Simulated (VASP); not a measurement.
Level of theory: LDA (Ceperley-Alder, Perdew-Zunger), VASP's LDA PAW potentials (set 64) (plane waves; VASP).

A VASP calculation is set up with these files.

**INCAR**
```
# general
SYSTEM =MoSi2
PREC   =Accurate
ENCUT  =400
LREAL  =F
LASPH  =T
ICHARG =11

# electronic loop
EDIFF  =1E-7
NELM   =100
ALGO   =Normal
LMAXMIX=4

# smearing
ISMEAR =0
SIGMA  =0.05

# output
LWAVE  =F
LCHARG =F
LORBIT =11
```

### KPOINTS
```
k-points along high-symmetry lines
10
Line-mode
Reciprocal
  0.000000   0.000000   0.000000 ! GAMMA
  0.000000   0.000000   0.500000 ! X

  0.000000   0.000000   0.500000 ! X
  0.250000   0.250000   0.250000 ! P

  0.250000   0.250000   0.250000 ! P
  0.000000   0.500000  -0.000000 ! N

  0.000000   0.500000  -0.000000 ! N
  0.000000   0.000000   0.000000 ! GAMMA

  0.000000   0.000000   0.000000 ! GAMMA
  0.500000   0.500000  -0.500000 ! M

  0.500000   0.500000  -0.500000 ! M
  0.291803   0.708197  -0.291803 ! S

 -0.291803   0.291803   0.291803 ! S_0
  0.000000   0.000000   0.000000 ! GAMMA

  0.000000   0.000000   0.500000 ! X
 -0.083607   0.083607   0.500000 ! R

  0.500000   0.500000  -0.083607 ! G
  0.500000   0.500000  -0.500000 ! M
```

**POSCAR**
```
MoSi2
1
   -1.5876929135     1.5876929135     3.8916551038
    1.5876929135    -1.5876929135     3.8916551038
    1.5876929135     1.5876929135    -3.8916551038
Si Mo
2 1
Direct
  0.6648100821   0.6648100821   0.0000000000
  0.3351899179   0.3351899179   0.0000000000
  0.0000000000   0.0000000000   0.0000000000
```

POTCAR, in this order: Si Mo_sv (LDA.64 set). Program: vasp_std. Read from the step before: CHGCAR.

Output of the run:

File OSZICAR:
```
       N       E                     dE             d eps       ncg     rms          rms(c)
DAV:   1     0.107722668744E+03    0.10772E+03   -0.10034E+04  2764   0.115E+03
DAV:   2    -0.222513437776E+02   -0.12997E+03   -0.12801E+03  3246   0.313E+02
DAV:   3    -0.248147683066E+02   -0.25634E+01   -0.25541E+01  3547   0.409E+01
DAV:   4    -0.248284990508E+02   -0.13731E-01   -0.13729E-01  3204   0.340E+00
DAV:   5    -0.248286083836E+02   -0.10933E-03   -0.10932E-03  3568   0.282E-01
DAV:   6    -0.248286102719E+02   -0.18883E-05   -0.18881E-05  3253   0.341E-02
DAV:   7    -0.248286103175E+02   -0.45627E-07   -0.46259E-07  3533   0.433E-03
   1 F= -.24828610E+02 E0= -.24828225E+02  d E =-.770949E-03
```

File OUTCAR:
```
 val. band max:       12.7084668208   @ k =  -0.0324   0.0324   0.0324

 cond. band min:      12.7289966170   @ k =   0.5000   0.5000  -0.2687



 k-point     1 :       0.0000    0.0000    0.0000
  band No.  band energies     occupation
      1     -47.7604      2.00000
      2     -22.1277      2.00000
      3     -22.0299      2.00000
      4     -22.0299      2.00000
      5      -0.9812      2.00000
      6       6.0451      2.00000
      7       9.1988      2.00000
      8       9.3722      2.00000
      9       9.8980      2.00000
     10       9.8980      2.00000
     11      12.9597      0.00000
     12      15.7554      0.00000
     13      15.8511      0.00000
     14      16.1551      0.00000
     15      16.1551      0.00000

 k-point     2 :       0.0000    0.0000    0.0556
  band No.  band energies     occupation
      1     -47.7592      2.00000
      2     -22.1255      2.00000
      3     -22.0379      2.00000
      4     -22.0369      2.00000
      5      -0.8831      2.00000
      6       6.1339      2.00000
      7       8.7727      2.00000
      8       9.4033      2.00000
      9       9.6434      2.00000
     10      10.3626      2.00000
     11      12.5750      1.99991
     12      15.5187      0.00000
     13      15.9694      0.00000
     14      16.0308      0.00000
     15      16.2051      0.00000

 k-point     3 :       0.0000    0.0000    0.1111
  band No.  band energies     occupation
      1     -47.7555      2.00000
      2     -22.1206      2.00000
      3     -22.0621      2.00000
      4     -22.0579      2.00000
      5      -0.5935      2.00000
      6       6.3824      2.00000
      7       8.2140      2.00000
      8       9.0300      2.00000
      9       9.4987      2.00000
     10      10.9683      2.00000
     11      11.6627      2.00000
     12      15.0447      0.00000
     13      15.9737      0.00000
     14      16.3028      0.00000
     15      16.3246      0.00000

...
```

The density is held fixed in this step, so its total energy and stress have no physical meaning.

The compound is MoSi2 in the MoSi2 type structure. It was relaxed first. It comes out as a metal: band 11 is empty at Γ and filled at the next k-points, so it crosses the Fermi level. The printed band edges are only the sampled levels nearest to the Fermi level, and the space between them is no band gap.
